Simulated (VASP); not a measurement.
An input for the unnamed code (written as the equivalent of a VASP run, and not itself run):

Unnamed-code input:
```yaml
crystal:
  lattice:
    - [0.0000000, 2.2671672, 2.3351823]
    - [2.3351823, 0.0000000, 2.3351823]
    - [2.3351823, 2.2671672, 0.0000000]
  atoms:
    - { symbol: Hf, position: [0.0000000, 0.0000000, 0.0000000] }
    - { symbol: N, position: [0.5000000, 0.5000000, 0.5000000] }
kpoints:
  mp_grid: { grid: [14, 14, 14] }
hamiltonian:
  xc: pbe
  pseudopotentials: { kind: paw }
scf:
  occupations: { method: methfessel_paxton, width: 0.1 }
  max_iter: 100
output: { forces: true, stress: true, eigenvalues: true }
```

Task: Translate this input to VASP (INCAR, KPOINTS, POSCAR, choice of POTCAR).

Result: Several could match; the one computed here: 
**KPOINTS**
```
Automatic mesh
0
Gamma
14 14 14
0 0 0
```

### INCAR
```
# general
SYSTEM =HfN
PREC   =Accurate
ENCUT  =600
LREAL  =.False.
LASPH  =.True.   # aspherical one-centre terms

# electronic loop
EDIFF  =1E-7
NELM   =100   # most electronic steps
ALGO   =Normal
LMAXMIX=6   # l cut-off of mixed one-centre charges

# smearing
ISMEAR =1   # Methfessel-Paxton
SIGMA  =0.1   # width (eV)

# functional
GGA    =PE   # PBE

# ions
ISIF   =2

# output
LWAVE  =.False.
LCHARG =.False.
```

POSCAR:
```
HfN
1
    0.0000000000     2.2671672367     2.3351822538
    2.3351822538     0.0000000000     2.3351822538
    2.3351822538     2.2671672367     0.0000000000
Hf N
1 1
Direct
  0.0000000000   0.0000000000   0.0000000000
  0.5000000000   0.5000000000   0.5000000000
```

POTCAR, in this order: Hf_pv N (PBE.64 set). Program: vasp_std.

What does not carry over: each code has its own PAW files, so the cut-off isn't converted (ENCUT is set for VASP's; basis.ecutwfc is left out, and the unnamed code then takes the one that its files recommend); the unnamed code stops its SCF on the density residual and VASP on the energy change (EDIFF).

The compound is HfN in the rock salt structure. This cell was strained or had an atom moved on purpose.
